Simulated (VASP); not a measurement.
Calculation: LDA (Ceperley-Alder, Perdew-Zunger), VASP's LDA PAW potentials (set 64) (plane waves; VASP 6.6.1).

VASP input:

### POSCAR
```
IrF3
1
    2.5044870000     1.4459660000     4.6177860000
   -2.5044870000     1.4459660000     4.6177860000
    0.0000000000    -2.8919320000     4.6177860000
Ir F
2 6
Direct
  0.0000000000   0.0000000000   0.0000000000
  0.5000000000   0.5000000000   0.5000000000
  0.9208700000   0.2500000000   0.5791300000
  0.0791300000   0.7500000000   0.4208700000
  0.5791300000   0.9208700000   0.2500000000
  0.4208700000   0.0791300000   0.7500000000
  0.2500000000   0.5791300000   0.9208700000
  0.7500000000   0.4208700000   0.0791300000
```

### KPOINTS
```
Automatic mesh
0
Gamma
6 6 6
0 0 0
```

INCAR:
```
ALGO = Normal
ENCUT = 400
LASPH = .TRUE.   # aspherical one-centre terms
NELM = 100   # most electronic steps
EDIFF = 1E-6   # SCF stop (eV)
LREAL = .FALSE.   # projection in real space or not
PREC = Accurate
ISMEAR = -1
LWAVE = .FALSE.
LMAXMIX = 6   # l cut-off of mixed one-centre charges
ISIF = 2   # forces and stress, cell fixed
LCHARG = .FALSE.
SIGMA = 0.05   # width (eV)
SYSTEM = IrF3
```

POTCAR, in this order: Ir F (LDA.64 set). Program: vasp_std.

What VASP printed:

OSZICAR:
```
       N       E                     dE             d eps       ncg     rms          rms(c)
DAV:   1     0.560048968139E+03    0.56005E+03   -0.28025E+04  2320   0.134E+03
DAV:   2     0.101803551455E+02   -0.54987E+03   -0.53053E+03  2360   0.415E+02
DAV:   3    -0.477493532630E+02   -0.57930E+02   -0.55650E+02  2788   0.137E+02
DAV:   4    -0.499160801857E+02   -0.21667E+01   -0.21445E+01  2704   0.285E+01
DAV:   5    -0.499717710252E+02   -0.55691E-01   -0.55637E-01  2780   0.453E+00    0.358E+01
DAV:   6    -0.450769499629E+02    0.48948E+01   -0.20756E+01  3456   0.366E+01    0.228E+01
DAV:   7    -0.446529572194E+02    0.42399E+00   -0.17445E+00  3408   0.118E+01    0.133E+01
DAV:   8    -0.445180603824E+02    0.13490E+00   -0.32992E-01  3548   0.534E+00    0.121E+00
DAV:   9    -0.445120261239E+02    0.60343E-02   -0.42956E-02  2456   0.147E+00    0.312E-01
DAV:  10    -0.445106058454E+02    0.14203E-02   -0.10748E-02  3384   0.913E-01    0.256E-01
DAV:  11    -0.445104952922E+02    0.11055E-03   -0.12414E-03  2472   0.290E-01    0.105E-01
DAV:  12    -0.445104919882E+02    0.33040E-05   -0.48204E-05  2800   0.669E-02    0.101E-02
DAV:  13    -0.445104917595E+02    0.22874E-06   -0.12022E-05  2472   0.223E-02    0.342E-03
DAV:  14    -0.445104918373E+02   -0.77794E-07   -0.18313E-06  1304   0.107E-02
   1 F= -.44510492E+02 E0= -.44510482E+02  d E =-.203130E-04
```

File OUTCAR:
```
------------------------ aborting loop because EDIFF is reached ----------------------------------------
  FORCE on cell =-STRESS in cart. coord.  units (eV):
  Direction    XX          YY          ZZ          XY          YZ          ZX
  --------------------------------------------------------------------------------------
  Total      -14.1372450    -14.1372403    -13.7037128      0.0000000      0.0000000      0.0000000
  in kB     -225.7425632   -225.7424871   -218.8199501      0.0000000      0.0000000      0.0000000
  external PRESSURE =    -223.4350001 kB  Pullay stress =       0.0000000 kB
  volume of cell :      100.34
      direct lattice vectors                 reciprocal lattice vectors
     2.504487000  1.445966000  4.617786000     0.199641683  0.115263199  0.072184665
    -2.504487000  1.445966000  4.617786000    -0.199641683  0.115263199  0.072184665
     0.000000000 -2.891932000  4.617786000     0.000000000 -0.230526398  0.072184665
 POSITION                                       TOTAL-FORCE (eV/Angst)
 -----------------------------------------------------------------------------------
      0.00000      0.00000      0.00000        -0.000000     -0.000000     -0.000000
      0.00000      0.00000      6.92668        -0.000000     -0.000000     -0.000000
      1.68019      0.01823      8.08113        -0.275643     -0.477428     -0.000000
     -1.68019     -0.01823      5.77223         0.275643      0.477428     -0.000000
     -0.85588      1.44597      8.08113         0.551286     -0.000000      0.000000
      0.85588     -1.44597      5.77223        -0.551286     -0.000000     -0.000000
     -0.82430     -1.46420      8.08113        -0.275643      0.477428     -0.000000
      0.82430      1.46420      5.77223         0.275643     -0.477428     -0.000000
 -----------------------------------------------------------------------------------
    total drift:                               -0.000000      0.000000      0.000000
  FREE ENERGIE OF THE ION-ELECTRON SYSTEM (eV)
  ---------------------------------------------------
  free  energy   TOTEN  =       -44.5104918373 eV

  energy  without entropy=      -44.5104715243  energy(sigma->0) =      -44.51048168
```
(Selected blocks of OUTCAR.)

At this cut-off the stress carries a Pulay error, which pulls relaxed volumes low.

The structure comes from a computed database's IrF3 entry (R-3c); how it stands against other phases isn't given here. The cell was not relaxed at this level.
